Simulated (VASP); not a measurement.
A VASP calculation is set up with these files.

**INCAR**
```
SYSTEM = Pt
PREC = Accurate
ENCUT = 400
EDIFF = 1E-6
NELM = 100
ALGO = Normal
LREAL = .FALSE.
LASPH = .TRUE.
ISMEAR = 1
SIGMA = 0.1
GGA = PE
LMAXMIX = 6
LWAVE = .FALSE.
LCHARG = .FALSE.
ISIF = 2
IBRION = 0
NSW = 3
TEBEG = 300
```

File POSCAR:
```
Pt
1
    0.0000000000     1.9992000000     1.9992000000
    1.9992000000     0.0000000000     1.9992000000
    1.9992000000     1.9992000000     0.0000000000
Pt
1
Direct
  0.0000000000   0.0000000000   0.0000000000
```

**KPOINTS**
```
Automatic mesh
0
Gamma
12 12 12
0 0 0
```

POTCAR, in this order: Pt (PBE.64 set). Program: vasp_std.

The run wrote:

### standard output
```
 POSCAR found type information on POSCAR Pt
 POSCAR found :  1 types and       1 ions
 Reading from existing POTCAR

 -----------------------------------------------------------------------------
|                                                                             |
|     EEEEEEE  RRRRRR   RRRRRR   OOOOOOO  RRRRRR      ###     ###     ###     |
|     E        R     R  R     R  O     O  R     R     ###     ###     ###     |
|     E        R     R  R     R  O     O  R     R     ###     ###     ###     |
|     EEEEE    RRRRRR   RRRRRR   O     O  RRRRRR       #       #       #      |
|     E        R   R    R   R    O     O  R   R                               |
|     E        R    R   R    R   O     O  R    R      ###     ###     ###     |
|     EEEEEEE  R     R  R     R  OOOOOOO  R     R     ###     ###     ###     |
|                                                                             |
|     Fatal error! IBRION=0, but no entry for POTIM on file INCAR. MUST       |
|     be specified!                                                           |
|                                                                             |
|       ---->  I REFUSE TO CONTINUE WITH THIS SICK JOB ... BYE!!! <----       |
|                                                                             |
 -----------------------------------------------------------------------------
```

### Question
From input and log, find the fault in this run and mend it.

### Answer
The cause: molecular dynamics (IBRION = 0) was asked for without POTIM. VASP stops with an error: Fatal error! IBRION=0, but no entry for POTIM on file INCAR. MUST be specified! ----> I REFUSE TO CONTINUE WITH THIS SICK JOB ... BYE!!! <---- To mend it, set POTIM to the time step in fs (1 to 2 fs suits most solids). That lifts the stop, but meaningful dynamics also needs a supercell: with a single atom in the periodic cell, no atom can move against its neighbours. The plain static run on this cell (PBE GGA, plane waves, VASP's PBE PAW potentials (set 64)) converges, and its OSZICAR ends with
```
   1 F= -.60945944E+01 E0= -.60939170E+01  d E =-.203214E-02
```

The compound is Pt in the fcc structure. The cell was not relaxed at this level.
